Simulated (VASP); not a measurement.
Data:

```xyz
2
Lattice="2.9750 0.0000 0.0000 0.0000 2.9750 0.0000 0.0000 0.0000 2.9750" Properties=species:S:1:pos:R:3 pbc="T T T"
Al     1.4875     1.4875     1.4875
Ru     0.0000     0.0000     0.0000
```

The numbers are results of PBEsol GGA, VASP's PBE PAW potentials (set 64) (plane waves; VASP), not measurements. Numerical set-up: 480 eV cut-off, 16×16×16 Γ-centred mesh, first-order Methfessel-Paxton smearing of 0.10 eV, potentials Al Ru_pv.

Stress in GPa, positive for a compressed cell; the cube axes lie along x, y and z, and the ions stay on their sites.

| strain | σxx | σyy | σzz |
|---|---|---|---|
| none | 0.36 | 0.36 | 0.36 |
| εxx = +0.5 %, εyy = +0.5 % | -2.08 | -2.08 | -1.25 |
| εxx = -0.5 %, εyy = -0.5 % | 2.92 | 2.92 | 2.05 |
| εxx = +1.0 %, εyy = +1.0 % | -4.40 | -4.40 | -2.77 |
| εxx = -1.0 %, εyy = -1.0 % | 5.62 | 5.62 | 3.83 |
| εxx = +1.5 %, εyy = +1.5 % | -6.61 | -6.61 | -4.22 |
| εxx = -1.5 %, εyy = -1.5 % | 8.47 | 8.47 | 5.70 |
| εxx = +2.0 %, εyy = +2.0 % | -8.70 | -8.70 | -5.58 |
| εxx = -2.0 %, εyy = -2.0 % | 11.46 | 11.46 | 7.64 |

Fit C11 and C12 to these rows, and predict the stress for εxx = -3.0 %, εyy = -3.0 %.

Least squares on Δσ_i = −C11 ε_i − C12 (ε_j + ε_k) over all components shown gives C11 = 338 GPa and C12 = 165 GPa, and so σxx, σyy, σzz = 15.45, 15.45, 10.27 GPa. The run gave 17.93, 17.93, 11.83 GPa; the difference holds the non-linear terms and numerical noise.

Left out are shears, moved atoms, failed runs and, from the fit, strains over 2.5 %.

The compound is RuAl in the CsCl type structure. The electron count is odd and the run is not spin-polarised, which forces a metal.
